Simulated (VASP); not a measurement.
A 63-atom supercell of SiC (zinc blende) holds N on the C site with a neighbouring Si vacancy in charge state +1. It is relaxed twice with PBE, once without spin polarisation (0 μB, closed shell) and once with the total moment held at 2 μB. An open-shell singlet was not tried. All values below come from HSE06 screened hybrid, VASP's PBE PAW potentials (set 64) (plane waves; VASP). Numerical set-up: PREC = Normal, LREAL = Auto, ISYM = 0, NELECT = 252.0, EDIFF = 1E-5, 400 eV cut-off, 1×1×1 Γ-centred mesh, Gaussian smearing of 0.050 eV, potentials Si C N.

The cell is charged, with a uniform compensating background. The supercell is sampled at Γ alone, which is coarse: total energies, pressure and levels can be off, energies of defects by several tenths of an eV.

Q: Which of these two states lies lower in this cell, by how much, and does that settle the order for an isolated defect?

A: The closed-shell state with 0 μB lies lower in this cell, by 0.06 eV. That is less than the possible error of the Γ-only sampling, so the two are close in energy and their order is not settled.

The cell is a supercell with a defect, built from SiC (zinc blende). The cell's shape and the atoms' positions come from PBE relaxations.
